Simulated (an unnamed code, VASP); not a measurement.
**AlN: VASP beside the unnamed code**

Wanted: the spread between two codes on one cell, functional and k mesh. The cell is taken from a series of runs on this material, whose earlier steps may have relaxed, scaled, displaced or heated it; both programs get it as it stands.

Main program and level: unnamed code; plane waves, with VASP 6.6.1 beside it; PBE.

### Step 1. The starting structure

Symmetry: P6_3mc, No. 186, hexagonal system. The conventional cell has a = 3.120 Å, b = 3.120 Å, c = 10.110 Å, α = 90.00°, β = 90.00°, γ = 120.00°. Nearest to Al lie 4 N at 1.90 to 1.92 Å. Al has 4 N at 1.90 to 1.91 Å nearest. N has 4 Al at 1.91 to 1.92 Å nearest. N has 4 Al at 1.90 Å nearest. Farther neighbours and most contacts between anions are not listed.

Structure file:

```
Al N
1.0
     3.12023    0.00000    0.00000
    -1.56011    2.70220    0.00000
     0.00000    0.00000   10.11022
Al N
4 4
Direct
  0.00000 0.00000 0.99875
  0.33333 0.66667 0.24983
  0.00000 0.00000 0.49875
  0.66667 0.33333 0.74983
  0.00000 0.00000 0.18822
  0.33333 0.66667 0.43821
  0.00000 0.00000 0.68822
  0.66667 0.33333 0.93821
```

### Step 2. VASP: single point, PBE

With cell and atoms fixed, the geometry can't cause a difference; cores, projectors, grids and the points listed under the comparison can.

Lines of VASP's logs that name or quote its potential files are left out.

Contents of INCAR:

```
SYSTEM = AlN
PREC = Accurate
ENCUT = 520
EDIFF = 1E-06
NELM = 120
ISMEAR = 0
SIGMA = 0.01
LREAL = .FALSE.
ALGO = Normal
GGA = PE
NBANDS = 24
LORBIT = 11
LWAVE = .FALSE.
LCHARG = .FALSE.
ISIF = 2
LASPH = .TRUE.
GGA_COMPAT = .FALSE.
EFERMI = MIDGAP
KPAR = 2
```

Contents of POSCAR:

```
AlN
1.0
    3.1202290047      0.0000000000      0.0000000000
   -1.5601145023      2.7021975837      0.0000000000
    0.0000000000      0.0000000000     10.1102215084
Al N
4 4
Direct
    0.0000000000      0.0000000000      0.9987499882
    0.3333333333      0.6666666667      0.2498254965
    0.0000000000      0.0000000000      0.4987499882
    0.6666666667      0.3333333333      0.7498254965
    0.0000000000      0.0000000000      0.1882176634
    0.3333333333      0.6666666667      0.4382068519
    0.0000000000      0.0000000000      0.6882176634
    0.6666666667      0.3333333333      0.9382068519
```

Contents of KPOINTS:

```
Automatic mesh
0
Gamma
12 12 2
0 0 0
```

PAW data sets: Al and N (PBE family, release 64).

Command:

```sh
mpirun -np 2 vasp_std
```

Numbers of over 12 decimals in the logs are rounded to 6 here.

Log:

```text
[banner, memory and clock lines left out]
running    2 mpi-ranks, on    1 nodes
 distrk:  each k-point on    1 cores,    2 groups
 distr:  one band on    1 cores,    1 groups

 POSCAR found type information on POSCAR AlN
 POSCAR found :  2 types and       8 ions
 LDA part: xc-table for (Slater+PW92), standard interpolation
 POSCAR, INCAR and KPOINTS ok, starting setup
 FFT: planning ... GRIDC
 FFT: planning ... GRID_SOFT
 FFT: planning ... GRID
 WAVECAR not read
 entering main loop
       N       E                     dE             d eps       ncg     rms          rms(c)
DAV:   1     0.113593764712E+03    0.11359E+03   -0.14733E+04  1832   0.118E+03
DAV:   2    -0.592976541079E+02   -0.17289E+03   -0.16235E+03  2480   0.239E+02
DAV:   3    -0.687296863701E+02   -0.94320E+01   -0.93849E+01  2392   0.590E+01
DAV:   4    -0.688209584358E+02   -0.91272E-01   -0.91249E-01  2248   0.660E+00
DAV:   5    -0.688224029096E+02   -0.14445E-02   -0.14443E-02  2408   0.829E-01    0.170E+01
DAV:   6    -0.594529663423E+02    0.93694E+01   -0.34397E+01  2264   0.315E+01    0.594E+00
DAV:   7    -0.594976163724E+02   -0.44650E-01   -0.12966E+00  2176   0.631E+00    0.412E+00
DAV:   8    -0.594773257078E+02    0.20291E-01   -0.13263E-01  2224   0.271E+00    0.607E-01
DAV:   9    -0.594703215006E+02    0.70042E-02   -0.31079E-02  2392   0.939E-01    0.310E-01
DAV:  10    -0.594715111906E+02   -0.11897E-02   -0.52832E-03  2296   0.394E-01    0.159E-01
DAV:  11    -0.594713596386E+02    0.15155E-03   -0.65638E-04  2256   0.158E-01    0.371E-02
DAV:  12    -0.594713697208E+02   -0.10082E-04   -0.38257E-05  2304   0.434E-02    0.228E-02
DAV:  13    -0.594713674977E+02    0.22231E-05   -0.89286E-06  2320   0.179E-02    0.890E-03
DAV:  14    -0.594713674759E+02    0.21845E-07   -0.28103E-06  2000   0.110E-02
   1 F= -.59471367E+02 E0= -.59471367E+02  d E =0.000000E+00
```

Hardware: 2 MPI ranks of Intel Xeon Platinum 8481C at 2.70GHz (Sapphire Rapids), shared host.

OUTCAR, selected parts (step 2):

```text
ion  position               nearest neighbor table
   1  0.000  0.000  0.999-   8 1.90   8 1.90   8 1.90   5 1.92   4 3.09   4 3.09   4 3.09   2 3.11
                             2 3.11   2 3.11
   2  0.333  0.667  0.250-   6 1.90   5 1.91   5 1.91   5 1.91   3 3.09   3 3.09   3 3.09   1 3.11
                             1 3.11   1 3.11
   3  0.000  0.000  0.499-   6 1.90   6 1.90   6 1.90   7 1.92   2 3.09   2 3.09   2 3.09   4 3.11
                             4 3.11   4 3.11
   4  0.667  0.333  0.750-   8 1.90   7 1.91   7 1.91   7 1.91   1 3.09   1 3.09   1 3.09   3 3.11
                             3 3.11   3 3.11
   5  0.000  0.000  0.188-   2 1.91   2 1.91   2 1.91   1 1.92
   6  0.333  0.667  0.438-   3 1.90   3 1.90   3 1.90   2 1.90
   7  0.000  0.000  0.688-   4 1.91   4 1.91   4 1.91   3 1.92
   8  0.667  0.333  0.938-   1 1.90   1 1.90   1 1.90   4 1.90

  LATTYP: Found a hexagonal cell.
 ALAT       =     3.1202290047
 C/A-ratio  =     3.2402177831

 Subroutine GETGRP returns: Found 12 space group operations
 (whereof  6 operations were pure point group operations)

The static configuration has the point symmetry C_3v.
 The point group associated with its full space group is C_6v.

 Found     38 irreducible k-points:

   k-points           NKPTS =     38   k-points in BZ     NKDIM =     38   number of bands    NBANDS=     24

   dimension x,y,z NGX =    24 NGY =   24 NGZ =   80
   dimension x,y,z NGXF=    48 NGYF=   48 NGZF=  160

   ENCUT  =  520.0 eV  38.22 Ry    6.18 a.u.   5.80  5.80 18.80*2*pi/ulx,y,z

   NELECT =      32.0000    total number of electrons

 k-points in reciprocal lattice and weights: Automatic mesh
   0.00000000  0.00000000  0.00000000       0.003
   0.08333333  0.00000000  0.00000000       0.021
   0.16666667  0.00000000  0.00000000       0.021
   0.25000000  0.00000000  0.00000000       0.021
   0.33333333  0.00000000  0.00000000       0.021
   0.41666667  0.00000000  0.00000000       0.021
   0.50000000  0.00000000  0.00000000       0.010
   0.08333333  0.08333333  0.00000000       0.021
   0.16666667  0.08333333  0.00000000       0.042
[...]
0.33333333  0.25000000  0.50000000       0.042
   0.33333333  0.33333333  0.50000000       0.007

 average (electrostatic) potential at core
       1 -71.9284       2 -71.9391       3 -71.9284       4 -71.9391       5 -60.2087
       6 -60.1423       7 -60.2087       8 -60.1423

 E-fermi :   7.8496

 k-point     1 :       0.0000    0.0000    0.0000
  band No.  band energies     occupation
    ...
     12       5.5005      2.00000
     13       5.5005      2.00000
     14       5.7566      2.00000
     15       5.7566      2.00000
     16       5.8450      2.00000
     17       9.8599      0.00000
     18      11.9990      0.00000
     19      12.2806      0.00000
     20      12.7016      0.00000
     21      15.8768      0.00000
    ...

 k-point     2 :       0.0833    0.0000    0.0000
  band No.  band energies     occupation
    ...
     12       5.3714      2.00000
     13       5.3751      2.00000
     14       5.4242      2.00000
     15       5.7458      2.00000
     16       5.8111      2.00000
     17      10.2942      0.00000
     18      12.2129      0.00000
     19      12.4948      0.00000
     20      13.0630      0.00000
     21      15.2536      0.00000
    ...

 k-point     3 :       0.1667    0.0000    0.0000
  band No.  band energies     occupation
    ...
     12       4.8057      2.00000
     13       5.1932      2.00000
     14       5.2311      2.00000
     15       5.6800      2.00000
     16       5.7033      2.00000
     17      11.1702      0.00000
     18      12.3497      0.00000
     19      12.6879      0.00000
     20      13.7975      0.00000
     21      14.3208      0.00000
    ...

  Total       -0.0966900     -0.0966900     -0.0933089     -0.0000000      0.0000000      0.0000000
  in kB       -1.8173061     -1.8173061     -1.7537564     -0.0000000      0.0000000      0.0000000
  external PRESSURE =      -1.7961229 kB  Pullay stress =       0.0000000 kB

  energy-cutoff  :      520.00
  volume of cell :       85.24
      direct lattice vectors                 reciprocal lattice vectors
     3.120229005  0.000000000  0.000000000     0.320489297  0.185034582  0.000000000
    -1.560114502  2.702197584  0.000000000     0.000000000  0.370069164  0.000000000
     0.000000000  0.000000000 10.110221508     0.000000000  0.000000000  0.098909801

 POSITION                                       TOTAL-FORCE (eV/Angst)
 -----------------------------------------------------------------------------------
      0.00000      0.00000     10.09758         0.000000      0.000000      0.001040
     -0.00000      1.80147      2.52579         0.000000      0.000000      0.001709
      0.00000      0.00000      5.04247        -0.000000     -0.000000      0.001040
      1.56011      0.90073      7.58090        -0.000000      0.000000      0.001709
      0.00000      0.00000      1.90292        -0.000000      0.000000     -0.001423
     -0.00000      1.80147      4.43037         0.000000     -0.000000     -0.001327
      0.00000      0.00000      6.95803         0.000000      0.000000     -0.001423
      1.56011      0.90073      9.48548        -0.000000      0.000000     -0.001327
 -----------------------------------------------------------------------------------
    total drift:                               -0.000000     -0.000000      0.001560

  FREE ENERGIE OF THE ION-ELECTRON SYSTEM (eV)
  ---------------------------------------------------
  free  energy   TOTEN  =       -59.4713674759 eV

  energy  without entropy=      -59.4713674759  energy(sigma->0) =      -59.47136748

 total charge
# of ion       s       p       d       tot
------------------------------------------
    1        0.366   0.431   0.000   0.797
    2        0.367   0.434   0.000   0.802
    3        0.366   0.431   0.000   0.797
    4        0.367   0.434   0.000   0.802
    5        1.222   2.619   0.000   3.841
    6        1.222   2.627   0.000   3.849
    7        1.222   2.619   0.000   3.841
    8        1.222   2.627   0.000   3.849
--------------------------------------------------
tot          6.354  12.222   0.000  18.576

[... 3 further parts left out ...]
```

The run ends at a pressure of -0.18 GPa, with forces up to 0.0017 eV/Å.

### Step 3. The unnamed code: single point, PBE

The unnamed code runs on its PAW soft_1 files.

The same cell, functional and mesh now go to the unnamed code, which takes its cutoff from its data sets.

Contents of input.yaml:

```yaml
crystal:
  lattice:
    - [3.1202290047, 0.0, 0.0]
    - [-1.5601145023, 2.7021975837, 0.0]
    - [0.0, 0.0, 10.1102215084]
  atoms:
    - { symbol: Al, position: [0.0, 0.0, -0.0012500118] }
    - { symbol: Al, position: [0.3333333333, 0.6666666667, 0.2498254965] }
    - { symbol: Al, position: [0.0, 0.0, 0.4987499882] }
    - { symbol: Al, position: [0.6666666667, 0.3333333333, 0.7498254965] }
    - { symbol: "N", position: [0.0, 0.0, 0.1882176634] }
    - { symbol: "N", position: [0.3333333333, 0.6666666667, 0.4382068519] }
    - { symbol: "N", position: [0.0, 0.0, 0.6882176634] }
    - { symbol: "N", position: [0.6666666667, 0.3333333333, 0.9382068519] }
kpoints:
  mp_grid: { grid: [12, 12, 2] }
hamiltonian:
  xc: pbe
  pseudopotentials: { kind: paw, paw: { folder: soft_1 } }
scf:
  occupations: { method: fixed }
  n_extra_bands: 58
output:
  optics: { e_range: [0, 25], de: 0.1, sigma: 0.2 }
```

Command:

```sh
dft run input.yaml --threads 4 --pin off --max-ram 17510MiB --backend cpu --events-out ev --progress --plain --runs-dir out
```

Log:

```text
scf.n_extra_bands = 58 over 16 filled bands (N_el = 32.0): the run solves 74 bands
Engine: dft, aarch64-unknown-linux-gnu
Pseudopotentials: kind: paw
Pseudopotential: Al, paw, valence charge 3, recommended cutoff 420 eV (normal), soft_1/Al.paw
Pseudopotential: N, paw, valence charge 5, recommended cutoff 420 eV (normal), soft_1/N.paw
Functional definition: PBE
  parameter kappa = 0.804
  parameter beta = 0.066725
  exchange = pbe_x(kappa = kappa, mu = beta*pi^2/3)
  correlation = pbe_c(beta = beta)
Crystal: 8 atoms, lattice volume = 85.244 Å³
Basis set: ecut = 420 eV, 1653 PW (Γ)
Bands: 74, of which v1, the nominal top of the filled ones, is band 16 counted from 1 (15 counted from 0)
Symmetry: 12 space group operations
Space group: P63mc (ITA 186), of the structure as read, at distance tolerance 4.4e-5 Å
k-points: 38 of 288
Non-local potential: Al, projectors of the file, l = 0: 2, l = 1: 2, l = 2: 1
Non-local potential: N, projectors of the file, l = 0: 2, l = 1: 2, l = 2: 1
PAW form: soft (Blöchl's): semilocal exchange-correlation on the pseudo side does not see the compensation charge
PAW one-centre angular grid: Al, 110 points (default); XC on 64 Gauss nodes
PAW one-centre angular grid: N, 110 points (default); XC on 64 Gauss nodes
Initial density: superposition of atomic densities (chi_scale 0.1, normalization cell, long waves kept (reshape's long-wave potential 0.00 eV rms))
Initial wavefunctions: pseudopotential atomic-orbital guess
Functional: x = pbe(κ = 0.804, μ = 0.219515), c = pbe(β = 0.066725)
SCF iter   1: F=—  HF=-3702.561169 eV  |F-HF|=—  |Δ(HF+E_count)|=         —  Δρ=1.35e-1  dr2=1.93e1  ethr=3.10e-3  ⟨swp⟩=4.6  Hψ=10207  notcnv=0  defer=2069
preconditioner: auto → none  [insulator: Δε(μ)=5.254 eV  Ē_g=28.521 eV  n_scr=6 (ndim 8)  ℏωp=22.8 eV  f_vac=0.000  ε∞_Penn≈1.6]
SCF iter   2: F=—  HF=-3697.837162 eV  |F-HF|=—  |Δ(HF+E_count)|=    4.72e0  Δρ=7.75e-2  dr2=3.11e0  ethr=3.10e-3  ⟨swp⟩=2.3  Hψ=4089  notcnv=0  defer=2025
SCF iter   3: F=—  HF=-3696.973548 eV  |F-HF|=—  |Δ(HF+E_count)|=   8.64e-1  Δρ=2.31e-2  dr2=2.35e-1  ethr=3.10e-3  ⟨swp⟩=2.2  Hψ=3494  notcnv=0  defer=2097
SCF iter   4: F=—  HF=-3696.949303 eV  |F-HF|=—  |Δ(HF+E_count)|=   2.42e-2  Δρ=1.56e-3  dr2=1.46e-3  ethr=7.33e-4  ⟨swp⟩=2.0  Hψ=884  notcnv=0  defer=2128
SCF iter   5: F=—  HF=-3696.948942 eV  |F-HF|=—  |Δ(HF+E_count)|=   3.61e-4  Δρ=8.46e-4  dr2=3.01e-4  ethr=4.55e-6  ⟨swp⟩=2.0  Hψ=1372  notcnv=0  defer=2128
SCF iter   6: F=—  HF=-3696.948862 eV  |F-HF|=—  |Δ(HF+E_count)|=   8.02e-5  Δρ=3.10e-4  dr2=2.84e-5  ethr=9.40e-7  ⟨swp⟩=2.1  Hψ=1234  notcnv=0  defer=2055
SCF iter   7: F=—  HF=-3696.948872 eV  |F-HF|=—  |Δ(HF+E_count)|=   9.32e-6  Δρ=6.22e-5  dr2=6.00e-6  ethr=8.87e-8  ⟨swp⟩=2.0  Hψ=1288  notcnv=0  defer=2004
SCF iter   8: F=—  HF=-3696.948870 eV  |F-HF|=—  |Δ(HF+E_count)|=   1.42e-6  Δρ=1.70e-5  dr2=1.18e-7  ethr=1.87e-8  ⟨swp⟩=2.0  Hψ=1233  notcnv=0  defer=2004
SCF iter   9: F=—  HF=-3696.948872 eV  |F-HF|=—  |Δ(HF+E_count)|=   1.96e-6  Δρ=2.44e-6  dr2=3.72e-9  ethr=3.69e-10  ⟨swp⟩=2.4  Hψ=2182  notcnv=0  defer=2004
SCF iter  10: F=—  HF=-3696.948872 eV  |F-HF|=—  |Δ(HF+E_count)|=   1.91e-9  Δρ=4.06e-7  dr2=9.61e-11  ethr=1.16e-11  ⟨swp⟩=2.0  Hψ=1290  notcnv=0  defer=2004
SCF iter  11: F=-3696.948872 eV  HF=-3696.948872 eV  |F-HF|=0.00e0  |Δ(HF+E_count)|=  2.23e-11  Δρ=5.55e-8  dr2=1.12e-12  ethr=1.00e-12  ⟨swp⟩=10.9  Hψ=20200  notcnv=0
SCF 1 converged in 11 iterations: F = -3696.948872 eV  dr2 = 1.12e-12
  greatest PAW one-centre occupation: 0.788 electrons in one spin orbital (limit 2), on the N atom at site 7 (counted from 0), in its partial waves of l = 0
Optics k sum: 0 of 38 k-points
Optics k sum: 2 of 38 k-points
[...]
Optics k sum: 38 of 38 k-points
SCF converged after 11 iterations
Free energy (F): -3696.948872 eV
Harris-Foulkes:  -3696.948872 eV  (|F-HF|=0.00e0)
Internal energy: -3696.948872 eV  (E = F + TS)
E sigma→0 (E₀):  -3696.948872 eV
Fermi energy:    6.815721 eV
--- Per-component energies (eV) ---
  E_band       = 55.183233
  E_kinetic    = 623.226041
  E_local      = -846.909492  (includes V_loc(G=0)·N_el)
  E_nonlocal   = 177.781556
  E_hartree    = 311.808089
  E_xc         = -395.197736
  E_vxc        = -426.641068  (∫ρ·V_xc dr)
  E_paw        = -2390.997545  (= ΣΔE_a)
  E_vpaw       = -95.893456  (= ΣTr[D̂ρ^β])
  E_aug_tail   = 0.003493  (compensation charges beyond the density's cutoff)
  E_ewald      = -1176.663278
  E_smearing   = -0.000000  (= −TS)
  E_closure    = 0.000000  (closes the sum)
  Σ components = -3696.948872   (vs F -3696.948872, Δ=0.00e0)
--- Band table (eV; the first three rows and the last of 38) ---
  k-point 0: bands = [... 12 lower, 6.4729, 6.7273, 6.7273, 6.8157, 10.8226, 12.9693, 13.2499, 13.6770, ... 54 higher]
  k-point 1: bands = [... 12 lower, 6.6420, 6.6420, 6.6420, 6.6420, 11.7808, 11.7808, 13.6570, 13.6570, ... 54 higher]
  k-point 2: bands = [... 12 lower, 6.3466, 6.3970, 6.7170, 6.7822, 11.2582, 13.1836, 13.4647, 14.0380, ... 54 higher]
  k-point 37: bands = [... 12 lower, 5.4153, 5.4153, 5.5596, 5.5596, 12.4152, 12.4152, 14.3736, 14.3736, ... 54 higher]
```

Run time: 51 s. Hardware: 4 threads of Arm Neoverse V1, shared host; peak memory 0.98 GiB.

Reading the cycles: dr2 is the Hartree energy of the density residual (eV), the measure of convergence; HF is the Harris–Foulkes estimate of the energy, which meets the free energy F at convergence.

### Step 4. Side by side

Known differences besides the potentials themselves: fixed occupations in the unnamed code, narrow Gaussian smearing in VASP; the cutoff is 420 eV in the unnamed code and 520 eV in VASP. Total energies have different zeros and are not compared.

The two programs side by side:

```
              quantity  unnamed  VASP  difference
gap on the k mesh (eV)   4.007  4.009      -0.002
```

A gap on the mesh is an upper bound, since the band edges may lie between its points.

### Step 5. What came out

```json
{"difference in gap on the k mesh (single point, PBE)": "-0.0024 eV"}
```

**Reading.** The difference in gap on the k mesh is -0.0024 eV (single point, PBE), within the 0.08 eV picked in this series as the mark of a large difference. Such differences can come from data sets, numerical settings and the points named under the comparisons, not from the functional's error against experiment.

[Lines on the potential files, build, host, timing and source positions are cut from VASP's logs without a mark.]

[Logs are printed without paths, hosts, clocks, repeated set-up lines and the standing remarks that a program may print on its own settings, such as how far it seeks lower states.]

[Hosts, paths, dates, database ids (printed as entryN), source tags and the programs' standing remarks are cut or masked in the printed files.]

[VASP runs that did not converge can be left out without a line of their own.]
